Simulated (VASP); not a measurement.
VASP input:

INCAR:
```
ALGO = Normal
EDIFF = 1E-6
EDIFFG = -0.02
ENCUT = 400
GGA = PE
IBRION = 2
ISIF = 3
ISMEAR = 0
LASPH = .TRUE.
LCHARG = .FALSE.
LMAXMIX = 4
LREAL = .FALSE.
LWAVE = .FALSE.
NELM = 100
NSW = 60
PREC = Accurate
SIGMA = 0.05
SYSTEM = PI2
```

**POSCAR**
```
PI2
1
    5.1986123368     0.1294141227    -0.0921748035
    1.3806572422     7.5928291956    -0.0785065314
    2.2637145905     0.9756220912     7.1586212978
P I
2 4
Direct
  0.5839245338   0.1286968828   0.9667973011
  0.4160754662   0.8713031172   0.0332026989
  0.4444653348   0.2210020649   0.6717262815
  0.5555346652   0.7789979351   0.3282737185
  0.2011670228   0.2898034359   0.1921794953
  0.7988329772   0.7101965641   0.8078205047
```

File KPOINTS:
```
Automatic
0
G
 4 3 3
0 0 0
```

POTCAR, in this order: P I (PBE.64 set). Program: vasp_std.

Problem. Write an equivalent input for the unnamed code.

Solution. One equivalent input (not run):
Unnamed-code input:
```yaml
crystal:
  lattice:
    - [5.1986123, 0.1294141, -0.0921748]
    - [1.3806572, 7.5928292, -0.0785065]
    - [2.2637146, 0.9756221, 7.1586213]
  atoms:
    - { symbol: P, position: [0.5839245, 0.1286969, 0.9667973] }
    - { symbol: P, position: [0.4160755, 0.8713031, 0.0332027] }
    - { symbol: I, position: [0.4444653, 0.2210021, 0.6717263] }
    - { symbol: I, position: [0.5555347, 0.7789979, 0.3282737] }
    - { symbol: I, position: [0.2011670, 0.2898034, 0.1921795] }
    - { symbol: I, position: [0.7988330, 0.7101966, 0.8078205] }
kpoints:
  mp_grid: { grid: [4, 3, 3] }
hamiltonian:
  xc: pbe
  pseudopotentials: { kind: paw }
scf:
  occupations: { method: gaussian, width: 0.05 }
  max_iter: 100
relax:
  max_steps: 60
  f_tol: 0.02
  cell: {}
output: { forces: true, stress: true, eigenvalues: true }
```
The two are equivalent in intent, not identical: each code has its own PAW files, so the cut-off isn't converted (ENCUT is set for VASP's; basis.ecutwfc is left out, and the unnamed code then takes the one that its files recommend); the unnamed code stops its SCF on the density residual and VASP on the energy change (EDIFF).

The structure comes from a measured PI2 entry of the Crystallography Open Database, whose conditions weren't checked. It was relaxed first, which changed the volume by +30 %. The start is the result of an earlier pass.
